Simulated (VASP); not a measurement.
Here is the system:

```
CELL_PARAMETERS angstrom
      2.19221    -3.79702     0.00000
      2.19221     3.79702     0.00000
      0.00000     0.00000     7.13745
ATOMIC_POSITIONS crystal
  Cd 0.66667 0.33333 0.50010
  Cd 0.33333 0.66667 0.00010
  Se 0.66667 0.33333 0.87590
  Se 0.35614 0.68948 0.37590
```

Level of theory: PBE GGA, VASP's PBE PAW potentials (set 64) (plane waves; VASP). Run with 480 eV cut-off, 6×6×4 Γ-centred mesh, Gaussian smearing of 0.050 eV, potentials Cd Se.

Problem. Which forces act on the atoms, in eV/Å?

Solution. 
| atom | Fx | Fy | Fz |
|---|---|---|---|
| Cd1 | 0.424 | 0.065 | 0.023 |
| Cd2 | 0.011 | 0.001 | -0.008 |
| Se3 | 0.039 | 0.002 | 0.015 |
| Se4 | -0.474 | -0.068 | -0.031 |

Problem. Give the stress tensor in GPa (positive for a compressed cell).

Solution. 
```
0.42  0.75  0.43
0.75  0.31  0.08
0.43  0.08  0.45
```
The pressure is its mean diagonal, 0.39 GPa.

The compound is CdSe in the wurtzite structure. This cell was strained or had an atom moved on purpose.
